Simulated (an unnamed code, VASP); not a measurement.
# WSeS: VASP beside the unnamed code, part 2 of 2

One calculation is typed for both programs; each brings its own data sets. How far apart do they land? The cell is taken from a series of runs on this material, whose earlier steps may have relaxed, scaled, displaced or heated it; both programs get it as it stands.

VASP 6.6.1 and the unnamed code.

So far: The structure; VASP: zone-centre phonons, PBEsol, pair 1.

## 3. The unnamed code: zone-centre phonons, PBEsol, pair 1

Level of this step: the unnamed code beside VASP: Kohn-Sham DFT, plane waves, PBEsol (unnamed code).

The unnamed code runs on its PAW soft_1 files.

The same cell, functional and mesh now go to the unnamed code, which takes its cutoff from its data sets.

Input file input.yaml:

```yaml
crystal:
  lattice:
    - [3.1107863319, 0.0, 0.0]
    - [-1.5553931659, 2.777340195, 0.0]
    - [0.0, 0.0, 30.4]
  atoms:
    - { symbol: W, position: [0.3346335294, 0.6692670587, 0.3297548779] }
    - { symbol: S, position: [0.6659029702, 0.3318059404, 0.3807832388] }
    - { symbol: Se, position: [0.6661301671, 0.3322603342, 0.2730145148] }
  periodic: [true, true, false]
kpoints:
  mp_grid: { grid: [12, 12, 1] }
hamiltonian:
  xc: pbesol
  pseudopotentials: { kind: paw, paw: { folder: soft_1 }, xc_functional: pbe }
scf:
  occupations: { method: fixed }
output:
  eigenvalues: true
phonons:
  method: dfpt
```

Launch:

```bash
> dft run input.yaml --threads 4 --pin off --max-ram 16384MiB --backend cpu --events-out ev --progress --plain --runs-dir out
```

Numbers of over 12 decimals in the logs are rounded to 6 here.

Log:

```text
zone centre: on kpoints.mp_grid the ground state, and the responses unless they are solved on pairs of k-points, stand on 43 of the mesh's 144 k-points, reduced under 2 symmetry operations, with k and −k counted as one. Each operation leaves every solved displacement unchanged or reverses it
Engine: dft, aarch64-unknown-linux-gnu
Pseudopotentials: kind: paw
Pseudopotential: W, paw, valence charge 14, recommended cutoff 420 eV (normal), soft_1/W.paw
Pseudopotential: S, paw, valence charge 6, recommended cutoff 420 eV (normal), soft_1/S.paw
Pseudopotential: Se, paw, valence charge 16, recommended cutoff 420 eV (normal), soft_1/Se.paw
Functional definition: PBEsol
  exchange = pbesol_x
  correlation = pbesol_c
Crystal: 3 atoms, lattice volume = 262.647 Å³
Basis set: ecut = 420 eV, 5117 PW (Γ), exchange–correlation on 48×48×432 points (8 copies of the dense FFT grid, shifted against one another)
Bands: 22, of which v1, the nominal top of the filled ones, is band 18 counted from 1 (17 counted from 0)
Symmetry: 2 space group operations
k-points: 43 of 144 (time reversal used)
Non-local potential: W, projectors of the file, l = 0: 3, l = 1: 2, l = 2: 2, l = 3: 1
Non-local potential: S, projectors of the file, l = 0: 2, l = 1: 2, l = 2: 1
Non-local potential: Se, projectors of the file, l = 0: 2, l = 1: 2, l = 2: 3, l = 3: 1
PAW form: soft (Blöchl's): semilocal exchange-correlation on the pseudo side does not see the compensation charge
PAW frozen core: W, regenerated for the run's functional, and the local potential with it (the file was generated under x = pbe(κ = 0.804, μ = 0.219515), c = pbe(β = 0.066725))
PAW frozen core: S, regenerated for the run's functional, and the local potential with it (the file was generated under x = pbe(κ = 0.804, μ = 0.219515), c = pbe(β = 0.066725))
PAW frozen core: Se, regenerated for the run's functional, and the local potential with it (the file was generated under x = pbe(κ = 0.804, μ = 0.219515), c = pbe(β = 0.066725))
PAW one-centre angular grid: W, 590 points (default); XC on 64 Gauss nodes
PAW one-centre angular grid: S, 110 points (default); XC on 64 Gauss nodes
PAW one-centre angular grid: Se, 590 points (default); XC on 64 Gauss nodes
Initial density: superposition of atomic densities (neutral atoms: chi_scale 0, normalization atom)
Initial wavefunctions: pseudopotential atomic-orbital guess
Functional: x = pbesol(κ = 0.804, μ = 0.123457), c = pbesol(β = 0.046)
SCF iter   1: F=—  HF=-16569.290339 eV  |F-HF|=—  |Δ(HF+E_count)|=         —  Δρ=1.81e-2  dr2=1.68e0  ethr=3.10e-3  ⟨swp⟩=7.4  Hψ=5580  notcnv=0  defer=70
preconditioner: auto → Resta (q_TF=auto, 1.959 Å⁻¹)  ε∞=2.2  [insulator: Δε(μ)=1.915 eV  Ē_g=8.948 eV  n_scr=18 (ndim 8)  ℏωp=9.7 eV  f_vac=0.761  ε∞_Penn≈2.2  vacuum switching on, ρ_ref=5.8e-3 e/Å³]
SCF iter   2: F=—  HF=-16569.001998 eV  |F-HF|=—  |Δ(HF+E_count)|=   2.88e-1  Δρ=1.07e-2  dr2=1.47e0  ethr=3.10e-3  ⟨swp⟩=4.6  Hψ=2204  notcnv=0  defer=83
SCF iter   3: F=—  HF=-16568.961894 eV  |F-HF|=—  |Δ(HF+E_count)|=   4.01e-2  Δρ=7.37e-3  dr2=1.25e0  ethr=3.10e-3  ⟨swp⟩=4.5  Hψ=1695  notcnv=0  defer=77
SCF iter   4: F=—  HF=-16568.841430 eV  |F-HF|=—  |Δ(HF+E_count)|=   1.20e-1  Δρ=2.47e-3  dr2=1.18e-2  ethr=3.10e-3  ⟨swp⟩=3.1  Hψ=1540  notcnv=0  defer=78
SCF iter   5: F=—  HF=-16568.851094 eV  |F-HF|=—  |Δ(HF+E_count)|=   9.66e-3  Δρ=1.24e-3  dr2=1.65e-2  ethr=3.27e-5  ⟨swp⟩=4.4  Hψ=2562  notcnv=0  defer=86
SCF iter   6: F=—  HF=-16568.848549 eV  |F-HF|=—  |Δ(HF+E_count)|=   2.54e-3  Δρ=4.59e-4  dr2=1.36e-3  ethr=3.27e-5  ⟨swp⟩=3.5  Hψ=1697  notcnv=0  defer=86
SCF iter   7: F=—  HF=-16568.848496 eV  |F-HF|=—  |Δ(HF+E_count)|=   5.30e-5  Δρ=3.13e-4  dr2=7.72e-4  ethr=3.78e-6  ⟨swp⟩=4.7  Hψ=2597  notcnv=0  defer=86
SCF iter   8: F=—  HF=-16568.848384 eV  |F-HF|=—  |Δ(HF+E_count)|=   1.12e-4  Δρ=1.11e-4  dr2=8.77e-5  ethr=2.14e-6  ⟨swp⟩=2.8  Hψ=1428  notcnv=0  defer=86
SCF iter   9: F=—  HF=-16568.848380 eV  |F-HF|=—  |Δ(HF+E_count)|=   3.97e-6  Δρ=2.36e-5  dr2=5.19e-6  ethr=2.44e-7  ⟨swp⟩=2.7  Hψ=1642  notcnv=0  defer=84
SCF iter  10: F=—  HF=-16568.848378 eV  |F-HF|=—  |Δ(HF+E_count)|=   1.94e-6  Δρ=7.84e-6  dr2=1.08e-7  ethr=1.44e-8  ⟨swp⟩=3.1  Hψ=1908  notcnv=0  defer=81
SCF iter  11: F=—  HF=-16568.848372 eV  |F-HF|=—  |Δ(HF+E_count)|=   5.80e-6  Δρ=2.45e-6  dr2=1.03e-7  ethr=3.01e-10  ⟨swp⟩=3.8  Hψ=2337  notcnv=0  defer=73
SCF iter  12: F=—  HF=-16568.848372 eV  |F-HF|=—  |Δ(HF+E_count)|=   1.90e-8  Δρ=1.81e-6  dr2=9.51e-9  ethr=2.87e-10  ⟨swp⟩=2.2  Hψ=1679  notcnv=0  defer=72
SCF iter  13: F=—  HF=-16568.848372 eV  |F-HF|=—  |Δ(HF+E_count)|=   3.51e-9  Δρ=4.06e-7  dr2=4.44e-9  ethr=2.64e-11  ⟨swp⟩=3.7  Hψ=2178  notcnv=0  defer=72
SCF iter  14: F=—  HF=-16568.848372 eV  |F-HF|=—  |Δ(HF+E_count)|=   1.11e-9  Δρ=1.34e-7  dr2=1.27e-10  ethr=1.23e-11  ⟨swp⟩=2.7  Hψ=1337  notcnv=0  defer=72
SCF iter  15: F=-16568.848372 eV  HF=-16568.848372 eV  |F-HF|=6.55e-11  |Δ(HF+E_count)|=  6.11e-10  Δρ=8.85e-8  dr2=5.93e-11  ethr=1.00e-12  ⟨swp⟩=21.0  Hψ=9685  notcnv=0
SCF 1 converged in 15 iterations: F = -16568.848372 eV  dr2 = 5.93e-11
  greatest PAW one-centre occupation: 1.000 electrons in one spin orbital (limit 2), on the Se atom at site 2 (counted from 0), in its partial waves of l = 2
DFPT response loops at Γ: preconditioner auto → none (the input reference at scf.mixing.eps_inf says where Resta's filter doesn't serve); β = 0.50; Broyden in place of MSR1
SCF converged after 15 iterations
Free energy (F): -16568.848372 eV
Harris-Foulkes:  -16568.848372 eV  (|F-HF|=6.55e-11)
Internal energy: -16568.848372 eV  (E = F + TS)
E sigma→0 (E₀):  -16568.848372 eV
Fermi energy:    -5.398811 eV
--- Per-component energies (eV) ---
  E_band       = -1142.680422
  E_kinetic    = 641.884861
  E_local      = -86123.510727  (includes V_loc(G=0)·N_el)
  E_nonlocal   = -340.650209
  E_hartree    = 42724.262451
  E_xc         = -440.026917
  E_vxc        = -406.049718  (∫ρ·V_xc dr)
  E_paw        = -11129.654992  (= ΣΔE_a)
  E_vpaw       = -362.878375  (= ΣTr[D̂ρ^β])
  E_aug_tail   = -0.000205  (compensation charges beyond the density's cutoff)
  E_ewald      = 38097.555106
  E_core_change = 1.292259  (= ΣΔE_core)
  E_smearing   = -0.000000  (= −TS)
  E_closure    = 0.000000  (closes the sum)
  Σ components = -16568.848372   (vs F -16568.848372, Δ=0.00e0)
--- Band table (eV; the first three rows and the last of 43) ---
  k-point 0: bands = [... 14 lower, -7.7937, -6.6185, -6.3380, -5.7399, -2.3567 (-2.3567°), -2.1418 (-2.1418°), -2.1405, -1.8028]
  k-point 1: bands = [... 14 lower, -7.7064, -6.6804, -6.4895, -5.7641, -2.6544, -2.4379, -2.0578, -1.8228]
  k-point 2: bands = [... 14 lower, -7.5554, -6.9103, -6.7393, -5.9684, -3.2980, -2.4575, -2.2874, -1.4467]
  k-point 42: bands = [... 14 lower, -9.0810, -8.6478, -7.3573, -6.0100, -3.1504, -2.1873, -1.6609, -0.3563]
  ° read free of the cell's end (the report's vacuum.weakly_bound_levels)
--- Phonons (Γ-DFPT): 9 representative perturbations + reference, on 43 of 144 k-points (Σ response iterations 36) ---
  k mesh reduced under 2 symmetry operations, with k and −k counted as one. Each operation leaves every solved displacement unchanged or reverses it
  ASR residual: 1.401e-4 → 0.000e0 eV/Å²; symmetrization residual: 5.404e-6 eV/Å²
  ASR residual per site (eV/Å²): 1.40e-4 7.18e-5 2.13e-5
  Γ frequencies (cm⁻¹): 0.00 0.00 0.00 202.07 205.33 282.18 332.09 338.56 424.87
  non-analytic LO–TO correction: not included (Born effective charges unavailable; polar crystals: no LO–TO splitting at Γ)
```

Elapsed: 86 s, on 4 threads of Arm Neoverse V1, shared host; peak memory 1.2 GiB.

In the SCF lines HF is the Harris–Foulkes energy and dr2 the Hartree energy of the density residual, in eV; the loop may stop once dr2 is under the threshold and the program's other checks hold. Hψ counts applications of the Hamiltonian.

## 4. Differences

Known differences besides the potentials themselves: fixed occupations in the unnamed code, narrow Gaussian smearing in VASP; the unnamed code cuts the interaction across the vacuum, VASP repeats the sheet without a dipole correction; the data sets hold 36 valence electrons in the unnamed code (on its PAW soft_1 files) and 18 in VASP; the cutoff is 420 eV in the unnamed code and 600 eV in VASP; the unnamed code makes its cores anew for this functional, VASP keeps those of its PBE data sets. Total energies have different zeros and are not compared.

The two programs side by side:

| quantity | unnamed code | VASP | difference |
| --- | --- | --- | --- |
| optical mode 1 (cm⁻¹) | 202.1 | 202.9 | -0.42 % |
| optical mode 2 (cm⁻¹) | 205.3 | 206.3 | -0.45 % |
| optical mode 3 (cm⁻¹) | 282.2 | 284.5 | -0.80 % |
| optical mode 4 (cm⁻¹) | 332.1 | 334.0 | -0.56 % |
| optical mode 5 (cm⁻¹) | 338.6 | 340.6 | -0.59 % |
| optical mode 6 (cm⁻¹) | 424.9 | 428.0 | -0.73 % |

Modes are paired by rising frequency, not by their patterns, so a pair may set unlike modes beside each other; they are those without the splitting of longitudinal modes. Where the cell holds vacuum, a pressure given here is an average over it and none of the material.

## 5. The unnamed code: zone-centre phonons, PBEsol, pair 2

Second derivatives magnify differences that forces hide, and they need a tight electronic threshold.

The cell is taken from a series of runs on this material, whose earlier steps may have relaxed, scaled, displaced or heated it; both programs get it as it stands.

input.yaml, the sections that differ from step 3:

```yaml
crystal:
  lattice:
    - [3.2069962185, 0.0, 0.0]
    - [-1.6034981092, 2.6940199893, 0.0]
    - [0.0, 0.0, 30.4]
  atoms:
    - { symbol: W, position: [0.3319082357, 0.6638164715, 0.3297549534] }
    - { symbol: S, position: [0.667479502, 0.334959004, 0.3807826644] }
    - { symbol: Se, position: [0.6672789289, 0.3345578578, 0.2730150138] }
  periodic: [true, true, false]
# kpoints, hamiltonian, scf, output, phonons: as in step 3
```

Log:

```text
[...]
Crystal: 3 atoms, lattice volume = 262.647 Å³
Basis set: ecut = 420 eV, 5113 PW (Γ), exchange–correlation on 48×48×432 points (8 copies of the dense FFT grid, shifted against one another)
Bands: 22, of which v1, the nominal top of the filled ones, is band 18 counted from 1 (17 counted from 0)
Symmetry: 2 space group operations
k-points: 43 of 144 (time reversal used)
[...]
k-point 2: bands = [... 14 lower, -7.8914, -7.1107, -6.7458, -5.8727, -3.0758, -2.6552, -2.4608, -1.5849]
  k-point 42: bands = [... 14 lower, -9.0000, -8.8043, -7.4400, -5.8308, -3.1340, -2.2386, -2.0708, -0.2785]
  ° read free of the cell's end (the report's vacuum.weakly_bound_levels)
[...]
ASR residual: 7.240e-5 → 0.000e0 eV/Å²; symmetrization residual: 8.487e-6 eV/Å²
  ASR residual per site (eV/Å²): 2.44e-5 5.51e-5 7.24e-5
  Γ frequencies (cm⁻¹): 0.00 0.00 0.00 202.31 205.10 282.19 332.36 338.28 424.92
[...]
[key lines of the parts left out:]
SCF converged after 15 iterations
Free energy (F): -16568.849004 eV
Fermi energy:    -5.399026 eV
```

Elapsed: 90 s, on 4 threads of Arm Neoverse V1, shared host; peak memory 1.2 GiB.

## 6. VASP: zone-centre phonons, PBEsol, pair 2

The same cell, functional and mesh now go to VASP, with its own data sets.

Input file INCAR:

```
SYSTEM = WSeS
PREC = Accurate
ENCUT = 600
EDIFF = 1E-08
NELM = 120
ISMEAR = 0
SIGMA = 0.01
LREAL = .FALSE.
ALGO = Normal
GGA = PS
NBANDS = 15
LASPH = .TRUE.
LORBIT = 11
LWAVE = .FALSE.
LCHARG = .FALSE.
ISIF = 2
IBRION = 8
GGA_COMPAT = .FALSE.
EFERMI = MIDGAP
NELMDL = -8
KPAR = 2
```

Input file POSCAR:

```
WSeS
1.0
    3.2069962185      0.0000000000      0.0000000000
   -1.6034981092      2.6940199893      0.0000000000
    0.0000000000      0.0000000000     30.4000000000
W S Se
1 1 1
Direct
    0.3319082357      0.6638164715      0.3297549534
    0.6674795019      0.3349590040      0.3807826644
    0.6672789289      0.3345578578      0.2730150138
```

Input file KPOINTS:

```
Automatic mesh
0
Gamma
12 12 1
0 0 0
```

Potentials, in the order of the species: W, S and Se (PBE family, release 64).

Launch:

```bash
> mpirun -np 2 vasp_std
```

Log:

```text
[banner, memory and clock lines left out]
running    2 mpi-ranks, on    1 nodes
[...]
[... a notice as in an earlier step ...]

 LDA part: xc-table for (Slater+PW92), standard interpolation
 POSCAR, INCAR and KPOINTS ok, starting setup
[...]
entering main loop
       N       E                     dE             d eps       ncg     rms          rms(c)
DAV:   1     0.145467231023E+03    0.14547E+03   -0.61396E+03  1290   0.949E+02
DAV:   2    -0.705971658406E+01   -0.15253E+03   -0.14125E+03  2184   0.166E+02
DAV:   3    -0.250196310217E+02   -0.17960E+02   -0.17826E+02  1829   0.727E+01
DAV:   4    -0.253941388901E+02   -0.37451E+00   -0.37301E+00  1728   0.130E+01
[...]
DAV:  30    -0.242423353116E+02   -0.18664E-07    0.55440E-10  1443   0.335E-05    0.192E-05
DAV:  31    -0.242423353226E+02   -0.11072E-07    0.58751E-10  1135   0.234E-05    0.622E-06
DAV:  32    -0.242423353241E+02   -0.14870E-08    0.61805E-10  1324   0.118E-05
   1 F= -.24242335E+02 E0= -.24242335E+02  d E =0.000000E+00
[...]
RMM:  10    -0.673394966465E-01    0.20199E-06    0.21559E-09  2316   0.255E-05    0.896E-06
RMM:  11    -0.673394375862E-01    0.59060E-07    0.21515E-09  2367   0.121E-05    0.192E-06
RMM:  12    -0.673394393896E-01   -0.18034E-08   -0.21368E-09  2199   0.486E-06    0.100E-06
 first order change of Fermi-energy  -0.16112E+00
 force on displaced ion       3 direction 2 :  -0.000  -9.529   0.416
 Linear response progress:
  Degree of freedom:   9/  9
       N       E                     dE             d eps       ncg     rms          rms(c)
RMM:   1    -0.136592633088E+00   -0.13659E+00    0.71342E-02  3010   0.159E+00
RMM:   2    -0.134939004821E+00    0.16536E-02   -0.29696E-03  2098   0.370E-01    0.290E-01
RMM:   3    -0.134798488641E+00    0.14052E-03   -0.35909E-04  2196   0.111E-01    0.229E-01
RMM:   4    -0.134905202360E+00   -0.10671E-03   -0.35879E-04  2180   0.845E-02    0.485E-02
[...]
RMM:  16    -0.134872266379E+00   -0.49469E-07   -0.11232E-07  2555   0.622E-05    0.921E-06
RMM:  17    -0.134872284609E+00   -0.18230E-07   -0.75571E-08  2502   0.311E-05    0.358E-06
RMM:  18    -0.134872288659E+00   -0.40504E-08   -0.40764E-08  2378   0.149E-05    0.210E-06
 first order change of Fermi-energy   0.72484E+00
 force on displaced ion       3 direction 3 :   0.000   0.415 -17.256
 Linear response finished
```

From OUTCAR (step 6):

```text
  Total        0.3765429      2.4474717     -0.0400879      0.0000000      0.0014675      0.0000000
  in kB        2.2969535     14.9298491     -0.2445406      0.0000000      0.0089517      0.0000000
  external PRESSURE =       5.6607540 kB  Pullay stress =       0.0000000 kB

 POSITION                                       TOTAL-FORCE (eV/Angst)
 -----------------------------------------------------------------------------------
     -0.00000      1.78833     10.02455        -0.000000     -0.003288      0.015779
      1.60350      0.90239     11.57579         0.000000      0.002171     -0.018443
      1.60350      0.90131      8.29966         0.000000      0.001117      0.002665
 -----------------------------------------------------------------------------------
    total drift:                                0.000000     -0.000161     -0.000020

[... 1 part as in an earlier step ...]

[... 1 further part left out ...]
```

## 7. Comparison

What differs besides the data sets and the points named for the pairs above, as far as they apply: the data sets hold 36 valence electrons in the unnamed code (on its PAW soft_1 files) and 18 in VASP. Total energies have different zeros and are not compared.

Both answers:

| quantity | unnamed code | VASP | difference |
| --- | --- | --- | --- |
| optical mode 1 (cm⁻¹) | 202.3 | 203.2 | -0.42 % |
| optical mode 2 (cm⁻¹) | 205.1 | 206.0 | -0.42 % |
| optical mode 3 (cm⁻¹) | 282.2 | 284.4 | -0.79 % |
| optical mode 4 (cm⁻¹) | 332.4 | 334.2 | -0.54 % |
| optical mode 5 (cm⁻¹) | 338.3 | 340.2 | -0.57 % |
| optical mode 6 (cm⁻¹) | 424.9 | 428.0 | -0.73 % |

Modes are paired by rising frequency, not by their patterns, so a pair may set unlike modes beside each other; they are those without the splitting of longitudinal modes. Where the cell holds vacuum, a pressure given here is an average over it and none of the material.

## 8. Outcome

| Quantity | Value |
| --- | --- |
| r.m.s. difference of the optical zone-centre modes, each program's sorted by frequency (zone-centre phonons, PBEsol, pair 1) | 2.0 cm⁻¹ |
| difference in optical mode 3 (zone-centre phonons, PBEsol, pair 1) | -0.8 % |
| r.m.s. difference of the optical zone-centre modes, each program's sorted by frequency (zone-centre phonons, PBEsol, pair 2) | 2.0 cm⁻¹ |
| difference in optical mode 3 (zone-centre phonons, PBEsol, pair 2) | -0.8 % |

**Reading.** The r.m.s. difference of the optical zone-centre modes, each program's sorted by frequency is 2.0 cm⁻¹ (zone-centre phonons, PBEsol, pair 1). The data sets hold unlike numbers of valence electrons (36 in the unnamed code and 18 in VASP), so part of the differences may come from the potentials. Among the rows given in per cent, the largest difference of the zone-centre phonons, PBEsol, pair 1 pair is in optical mode 3, -0.8 %. Among the rows given in per cent, the largest difference of the zone-centre phonons, PBEsol, pair 2 pair is in optical mode 3, -0.8 %. Such differences can come from data sets, numerical settings and the points named under the comparisons, not from the functional's error against experiment.

[Lines on the potential files, build, host, timing and source positions are cut from VASP's logs without a mark.]

[Logs are printed without paths, hosts, clocks, repeated set-up lines and the standing remarks that a program may print on its own settings, such as how far it seeks lower states.]

[Hosts, paths, dates, database ids (printed as entryN), source tags and the programs' standing remarks are cut or masked in the printed files.]

[VASP runs that did not converge can be left out without a line of their own.]
